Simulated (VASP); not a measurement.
Set up this calculation in VASP 6.6.1, as the native input.

| Quantity | Value |
| --- | --- |
| Task | single point |
| Functional | r2SCAN |
| Potentials or basis | VASP PAW PBE potentials, release 64 (Ca_sv, Pb_d) |
| Cutoff | 520 eV |
| k mesh | 4 × 4 × 4 |
| Occupations | methfessel-paxton, width 0.05 eV |
| Spin | no spin polarisation |
| Dipole correction | no |
| Further INCAR settings | ALGO = Normal; EDIFF = 1e-07; NBANDS = 30 |

The system is Ca3Pb.

```xyz
4
Lattice="5.0376 0.0000 0.0000 0.0000 5.0376 0.0000 0.0000 0.0000 5.0376" Properties=species:S:1:pos:R:3 pbc="T T T"
Ca    0.0000    0.0000    0.0000
Ca    0.0000    2.5188    2.5188
Ca    2.5188    0.0000    2.5188
Pb    2.5188    2.5188    0.0000
```

The cell was built by a generator and needn't be a form met in nature.

These files were run (other wordings do the same):

POSCAR

```
Ca3Pb
1.0
    5.0375563449      0.0000000000      0.0000000000
    0.0000000000      5.0375563449      0.0000000000
    0.0000000000      0.0000000000      5.0375563449
Ca Pb
3 1
Direct
    0.0000000000      0.0000000000      0.0000000000
    0.0000000000      0.5000000000      0.5000000000
    0.5000000000      0.0000000000      0.5000000000
    0.5000000000      0.5000000000      0.0000000000
```

INCAR.step1

```
ALGO = Normal
EDIFF = 1E-4
ENCUT = 520
GGA = PE
ISMEAR = 1
LASPH = T
LCHARG = F
LREAL = F
LWAVE = T
NBANDS = 30
NELM = 100
PREC = Accurate
SIGMA = 0.05
```

INCAR.step2

```
ALGO = Normal
EDIFF = 1E-7
ENCUT = 520
ISIF = 2
ISMEAR = 1
ISTART = 1
LASPH = T
LCHARG = T
LELF = T
LMIXTAU = T
LREAL = F
LVHAR = T
LWAVE = F
METAGGA = R2SCAN
NBANDS = 30
NELM = 100
PREC = Accurate
SIGMA = 0.05
```

KPOINTS

```
k-points
0
Gamma
  4 4 4
```

Potentials or basis: VASP PAW PBE potentials, release 64 (Ca_sv, Pb_d).

Run with:

```sh
$ cat potpaw_PBE.64/Ca_sv/POTCAR potpaw_PBE.64/Pb_d/POTCAR > POTCAR
$ cp INCAR.step1 INCAR
$ mpirun -np 1 vasp_std > vasp.out
$ cp INCAR.step2 INCAR
$ mpirun -np 1 vasp_std > vasp.out
```

It gave:

```yaml
Pressure: 0.1 GPa
Band_gap_on_the_k_mesh: none (metal or under the smearing width)
```

Caveat: the PAW data sets were made with another functional, which shifts forces and pressure a little.

Run time: 79 s on 1 thread of Intel(R) Xeon(R) 6975P-C (Granite Rapids), on a shared host, peak memory 0.27 GiB.
